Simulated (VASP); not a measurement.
The cell holds one CaF$_{2}$ (fluorite) (110) slab, with vacuum along c, ions free to move until forces fall under 0.03 eV/Å, no reconstruction beyond this cell, dipole correction on. Ionisation potential and electron affinity count from the cell's own band edges, surface states included.

```xyz
18
Lattice="3.9036 0.0000 0.0000 0.0000 5.5205 0.0000 0.0000 0.0000 26.8768" Properties=species:S:1:pos:R:3 pbc="T T T"
Ca     0.0000     0.0000     8.7211
Ca     1.9518     2.7602    10.3986
Ca     0.0000     0.0000    12.5083
Ca     1.9518     2.7602    14.3685
Ca     0.0000     0.0000    16.4782
Ca     1.9518     2.7602    18.1557
F      1.9518     1.3076     8.5361
F      0.0000     1.3872    10.5205
F      0.0000     4.1333    10.5205
F      1.9518     4.2129     8.5361
F      1.9518     1.3819    12.4459
F      0.0000     1.3784    14.4309
F      3.9036     4.1421    14.4309
F      1.9518     4.1386    12.4459
F      1.9518     1.3730    16.3563
F      0.0000     1.4527    18.3407
F      0.0000     4.0678    18.3407
F      1.9518     4.1474    16.3563
```

Calculation: PBE GGA, VASP's PBE PAW potentials (set 64) (plane waves; VASP 6.6.1). Settings: 450 eV cut-off, 5×4×1 Γ-centred mesh, Gaussian smearing of 0.050 eV, potentials Ca_sv F.

Slab and bulk use different k-meshes, so the surface energy is good to a few per cent at best.

surface energy: 0.59 J/m^2
ionisation potential: 6.74 eV
electron affinity: 1.06 eV
band gap (on the k-mesh): 5.68 eV

The cell is a thin slab with vacuum, built from CaF2 (fluorite): (110) face.
